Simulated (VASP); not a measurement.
VASP runs on TeRu (a trial cell in the NbAs structure, space group I4_1md) share one base input (PBE GGA, plane waves, VASP's PBE PAW potentials (set 64)) and change the settings named in each case.

INCAR:
```
# general
SYSTEM   =  TeRu
PREC     =  Accurate
ENCUT    =  400
LREAL    =  .FALSE.
LASPH    =  .TRUE.   # aspherical one-centre terms

# electronic loop
EDIFF    =  1E-6   # SCF stop (eV)
NELM     =  100   # most electronic steps
ALGO     =  Normal
LMAXMIX  =  4   # l cut-off of mixed one-centre charges

# smearing
ISMEAR   =  0
SIGMA    =  0.05

# functional
GGA      =  PE   # PBE

# ions
ISIF     =  2   # forces and stress, cell fixed

# output
LWAVE    =  .FALSE.
LCHARG   =  .FALSE.
```

**POSCAR**
```
TeRu
1.0
 -1.7860960000   1.7860960000   6.0468420000
  1.7860960000  -1.7860960000   6.0468420000
  1.7860960000   1.7860960000  -6.0468420000
Ru Te
2 2
Cart
 -0.0000000000   0.0000000000   9.0702630000
  0.0000000000   1.7860960000   0.0000000000
 -0.0000000000   0.0000000000   2.0075515440
 -0.0000000000   1.7860960000   5.0309725440
```

KPOINTS:
```
Automatic
0
gamma
 8 8 8
```

POTCAR, in this order: Ru_pv Te (PBE.64 set). Program: vasp_std.

```tsv
change	E(σ→0) (eV/atom)	pressure (GPa)	largest force (eV/Å)	−TS (eV)	irreducible k-points
base run	-5.7892	2.52	0.029	-0.0063	59
KPOINTS 2×2×2 Γ-centred mesh	-5.6883	1.36	0.056	-0.0259	4
KPOINTS 7×7×7 Γ-centred mesh	?	?	0.007	?	40
KPOINTS 9×9×9 Γ-centred mesh	-5.7887	2.49	0.025	-0.0074	75
```

### Question
Fill in the missing entries.

### Answer

- KPOINTS 7×7×7 Γ-centred mesh, E(σ→0) (eV/atom): -5.7893
- KPOINTS 7×7×7 Γ-centred mesh, pressure (GPa): 2.51
- KPOINTS 7×7×7 Γ-centred mesh, −TS (eV): -0.0061

Unless said otherwise, spin-orbit coupling is left out, though it shifts the bands of the heavy elements here. The base run's pressure lies -0.34 GPa from that at 475 eV (Pulay error).

Left out are runs that ran out of time, are held back, or changed the cell or the kind of run, fixed moments of cells without a moment, rows past the twelfth, gaps on odd meshes, pressures of charged cells and columns that move by less than the noise.

The structure was generated: TeRu was put into the NbAs type (I4_1md), which need not be its known phase. The cell was not relaxed at this level. The largest force is not converged with the mesh: it scatters between 0.007 and 0.029 eV/Å on the three densest meshes.
